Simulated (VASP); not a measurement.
Output of a VASP run:

**OUTCAR**
```
 ion  position               nearest neighbor table
   1  0.000  0.000  0.000-   4 3.02   5 3.02   5 3.02   4 3.02   5 3.02   4 3.02   2 3.65   3 3.65
                             3 3.65   2 3.65   2 3.65   3 3.65
   2  0.333  0.667  0.633-   5 2.76   5 2.76   5 2.76   4 2.87   3 3.18   3 3.18   3 3.18   1 3.65
                             1 3.65   1 3.65
   3  0.667  0.333  0.367-   4 2.76   4 2.76   4 2.76   5 2.87   2 3.18   2 3.18   2 3.18   1 3.65
                             1 3.65   1 3.65
   4  0.333  0.667  0.224-   3 2.76   3 2.76   3 2.76   2 2.87   1 3.02   1 3.02   1 3.02
   5  0.667  0.333  0.776-   2 2.76   2 2.76   2 2.76   3 2.87   1 3.02   1 3.02   1 3.02
  LATTYP: Found a hexagonal cell.
 ALAT       =     4.4573115430
 C/A-ratio  =     1.5776568327
 Subroutine PRICEL returns:
 Original cell was already a primitive cell.
 Subroutine GETGRP returns: Found 12 space group operations
The static configuration has the point symmetry D_3d.
The dynamic configuration has the point symmetry D_3d.
 Subroutine INISYM returns: Found 12 space group operations
 Subroutine IBZKPT returns following result:
 Found     17 irreducible k-points:

 Following reciprocal coordinates:
            Coordinates               Weight
  0.000000  0.000000  0.000000      1.000000
  0.166667 -0.000000  0.000000      6.000000
  0.333333 -0.000000  0.000000      6.000000
  0.500000 -0.000000  0.000000      3.000000
  0.166667  0.166667  0.000000      6.000000
  0.333333  0.166667  0.000000     12.000000
  0.333333  0.333333  0.000000      2.000000
  0.000000  0.000000  0.333333      2.000000
  0.166667 -0.000000  0.333333      6.000000
 -0.000000  0.166667  0.333333      6.000000
  0.333333 -0.000000  0.333333      6.000000
 -0.000000  0.333333  0.333333      6.000000
  0.500000 -0.000000  0.333333      6.000000
  0.166667  0.166667  0.333333     12.000000
  0.333333  0.166667  0.333333     12.000000
 -0.166667  0.500000  0.333333     12.000000
  0.333333  0.333333  0.333333      4.000000
   k-points           NKPTS =     17   k-points in BZ     NKDIM =     17   number of bands    NBANDS=     12
   number of dos      NEDOS =    301   number of ions     NIONS =      5
   total plane-waves  NPLWV =  69984
   dimension x,y,z NGX =    36 NGY =   36 NGZ =   54
   dimension x,y,z NGXF=    72 NGYF=   72 NGZF=  108
   ions per type =               3   2
   PREC   = accura    normal or accurate (medium, high low for compatibility)
   ISTART =      0    job   : 0-new  1-cont  2-samecut
   ICHARG =      2    charge: 1-file 2-atom 10-const
   ISPIN  =      1    spin polarized calculation?
   LNONCOLLINEAR =      F non collinear calculations
   LSORBIT =      F    spin-orbit coupling
   INIWAV =      1    electr: 0-lowe 1-rand  2-diag
   ENCUT  =  520.0 eV  38.22 Ry    6.18 a.u.   8.29  8.29 13.08*2*pi/ulx,y,z
   NELM   =    100;   NELMIN=  2; NELMDL= -5     # of ELM steps
   EDIFF  = 0.1E-06   stopping-criterion for ELM
   LREAL  =      F    real-space projection
   NLSPLINE    = F    spline interpolate recip. space projectors
   LMAXMIX     =    4 max onsite mixed and CHGCAR
   VOSKOWN=      0    Vosko Wilk Nusair interpolation
   EDIFFG = -.1E-01   stopping-criterion for IOM
   NSW    =     30    number of steps for IOM
   NBLOCK =      1;   KBLOCK =     30    inner block; outer block
   IBRION =      2    ionic relax: 0-MD 1-quasi-New 2-CG
   NFREE  =      1    steps in history (QN), initial steepest desc. (CG)
   ISIF   =      4    stress and relaxation
   ISYM   =      2    0-nonsym 1-usesym 2-fastsym
   TEIN   =    0.0    initial temperature
   TEBEG  =    0.0;   TEEND  =   0.0 temperature during run
   SMASS  =  -3.00    Nose mass-parameter (am)
   PSTRESS=    0.0 pullay stress
   NELECT =      16.0000    total number of electrons
   EFERMI =   0.00;   METHOD = LEGACY
   ISMEAR =     0;   SIGMA  =   0.05  broadening in eV -4-tet -1-fermi 0-gaus
   IALGO  =     38    algorithm
   LDIAG  =      T    sub-space diagonalisation (order eigenvalues)
   IMIX   =      4    mixing-type and parameters
     AMIX     =   0.40;   BMIX     =  1.00
     AMIX_MAG =   1.60;   BMIX_MAG =  1.00
     AMIN     =   0.10
...
```

File OSZICAR:
```
...
DAV:   8    -0.170454240666E+02    0.51514E-02   -0.25220E-02   460   0.979E-01    0.563E-02
DAV:   9    -0.170453117510E+02    0.11232E-03   -0.94212E-04   504   0.214E-01    0.305E-02
DAV:  10    -0.170453154010E+02   -0.36500E-05   -0.54266E-05   480   0.516E-02    0.119E-02
DAV:  11    -0.170453174563E+02   -0.20553E-05   -0.78399E-06   476   0.165E-02    0.568E-03
DAV:  12    -0.170453169238E+02    0.53246E-06   -0.23690E-06   480   0.809E-03    0.155E-03
DAV:  13    -0.170453169462E+02   -0.22409E-07   -0.85303E-08   292   0.213E-03
   1 F= -.17045317E+02 E0= -.17045171E+02  d E =-.170453E+02
       N       E                     dE             d eps       ncg     rms          rms(c)
DAV:   1    -0.170456984042E+02   -0.38148E-03   -0.66361E-03   436   0.548E-01    0.151E-02
DAV:   2    -0.170457111152E+02   -0.12711E-04   -0.32423E-04   472   0.120E-01    0.681E-03
DAV:   3    -0.170457076344E+02    0.34808E-05   -0.13987E-05   484   0.261E-02    0.258E-03
DAV:   4    -0.170457076917E+02   -0.57243E-07   -0.26299E-06   488   0.104E-02    0.123E-03
DAV:   5    -0.170457076393E+02    0.52376E-07   -0.19183E-07   328   0.271E-03
   2 F= -.17045708E+02 E0= -.17045561E+02  d E =-.390693E-03
       N       E                     dE             d eps       ncg     rms          rms(c)
DAV:   1    -0.170459770617E+02   -0.26937E-03   -0.15505E-02   424   0.838E-01    0.231E-02
DAV:   2    -0.170460066994E+02   -0.29638E-04   -0.75676E-04   472   0.184E-01    0.105E-02
DAV:   3    -0.170459986087E+02    0.80907E-05   -0.32659E-05   484   0.400E-02    0.400E-03
DAV:   4    -0.170459987431E+02   -0.13443E-06   -0.61454E-06   476   0.159E-02    0.190E-03
DAV:   5    -0.170459986245E+02    0.11862E-06   -0.49373E-07   488   0.415E-03    0.423E-04
DAV:   6    -0.170459986243E+02    0.21907E-09   -0.30926E-08   252   0.127E-03
   3 F= -.17045999E+02 E0= -.17045852E+02  d E =-.681678E-03
       N       E                     dE             d eps       ncg     rms          rms(c)
DAV:   1    -0.170460122807E+02   -0.13656E-04   -0.11475E-03   424   0.228E-01    0.634E-03
DAV:   2    -0.170460144540E+02   -0.21733E-05   -0.56075E-05   472   0.500E-02    0.284E-03
DAV:   3    -0.170460138536E+02    0.60033E-06   -0.24352E-06   484   0.109E-02    0.107E-03
DAV:   4    -0.170460138639E+02   -0.10282E-07   -0.45852E-07   452   0.435E-03
   4 F= -.17046014E+02 E0= -.17045867E+02  d E =-.696918E-03
       N       E                     dE             d eps       ncg     rms          rms(c)
DAV:   1    -0.170460821008E+02   -0.68247E-04   -0.96624E-04   432   0.188E-01    0.134E-02
DAV:   2    -0.170460742581E+02    0.78427E-05   -0.28634E-05   488   0.380E-02    0.737E-03
DAV:   3    -0.170460700014E+02    0.42567E-05   -0.10222E-05   492   0.172E-02    0.127E-03
DAV:   4    -0.170460700066E+02   -0.52569E-08   -0.77908E-07   448   0.561E-03
   5 F= -.17046070E+02 E0= -.17045916E+02  d E =-.561427E-04
       N       E                     dE             d eps       ncg     rms          rms(c)
DAV:   1    -0.170460804548E+02   -0.10453E-04   -0.20386E-04   436   0.868E-02    0.620E-03
DAV:   2    -0.170460788106E+02    0.16441E-05   -0.59521E-06   492   0.173E-02    0.338E-03
DAV:   3    -0.170460779164E+02    0.89419E-06   -0.21603E-06   492   0.788E-03    0.571E-04
DAV:   4    -0.170460779175E+02   -0.10493E-08   -0.15404E-07   288   0.257E-03
   6 F= -.17046078E+02 E0= -.17045921E+02  d E =-.640536E-04
```

OUTCAR:
```
------------------------ aborting loop because EDIFF is reached ----------------------------------------
  FORCE on cell =-STRESS in cart. coord.  units (eV):
  Direction    XX          YY          ZZ          XY          YZ          ZX
  --------------------------------------------------------------------------------------
  Total        1.1626301      1.1626302      1.1860793      0.0000000     -0.0000000     -0.0000000
  in kB       15.3953662     15.3953676     15.7058767      0.0000000     -0.0000000     -0.0000000
  external PRESSURE =      15.4988701 kB  Pullay stress =       0.0000000 kB
  volume of cell :      120.99
      direct lattice vectors                 reciprocal lattice vectors
     2.228549951 -3.859961912  0.000000000     0.224361137 -0.129534957 -0.000000000
     2.228549951  3.859961912 -0.000000000     0.224361137  0.129534957 -0.000000000
     0.000000000 -0.000000000  7.032775408    -0.000000000  0.000000000  0.142191374
 POSITION                                       TOTAL-FORCE (eV/Angst)
 -----------------------------------------------------------------------------------
      0.00000      0.00000      0.00000         0.000000      0.000000      0.000000
      2.22855      1.28666      4.44512        -0.000000      0.000000     -0.006123
      2.22855     -1.28666      2.58766         0.000000     -0.000000      0.006123
      2.22855      1.28666      1.56615        -0.000000     -0.000000      0.002223
      2.22855     -1.28666      5.46663        -0.000000      0.000000     -0.002223
 -----------------------------------------------------------------------------------
    total drift:                               -0.000000      0.000000      0.000000
  FREE ENERGIE OF THE ION-ELECTRON SYSTEM (eV)
  ---------------------------------------------------
  free  energy   TOTEN  =       -17.0460779175 eV

  energy  without entropy=      -17.0457634682  energy(sigma->0) =      -17.04592069

 reached required accuracy - stopping structural energy minimisation
```
(Selected blocks of OUTCAR.)

POSCAR:
```
Mg3Sb2
1
    2.2286557061    -3.8601450666     0.0000000000
    2.2286557061     3.8601450666     0.0000000000
    0.0000000000     0.0000000000     7.0321080114
Mg Sb
3 2
Direct
  1.0000000000   1.0000000000   0.0000000000
  0.3333330000   0.6666670000   0.6326535928
  0.6666670000   0.3333330000   0.3673464072
  0.3333330000   0.6666670000   0.2241383316
  0.6666670000   0.3333330000   0.7758616684
```

Q: Write an INCAR and KPOINTS that could have produced this output.

A: This is not unique; one that fits is the input of the run itself, LDA (Ceperley-Alder, Perdew-Zunger), plane waves, VASP's LDA PAW potentials (set 64).

### KPOINTS
```
Regular mesh
0
Gamma
 6 6 3
0 0 0
```

**INCAR**
```
PREC  =  Accurate
LCHARG  =  .False.
SIGMA  =  0.05   # width (eV)
LWAVE  =  .False.
ENCUT  =  520
LASPH  =  .True.   # aspherical one-centre terms
ALGO  =  Normal
NELM  =  100   # most electronic steps
EDIFF  =  1E-7
EDIFFG  =  -0.01
IBRION  =  2   # conjugate gradients
NSW  =  30
SYSTEM  =  Mg3Sb2
ISMEAR  =  0   # Gaussian
LREAL  =  .False.   # projection in real space or not
ISIF  =  4
LMAXMIX  =  4   # l cut-off of mixed one-centre charges
```

POTCAR, in this order: Mg Sb (LDA.64 set). Program: vasp_std.

The compound is Mg3Sb2 in the a-la2o3 structure. This cell is one point of a volume scan, at 0.97 of the reference volume. Symmetry was kept, so distortions that lower it aren't found.
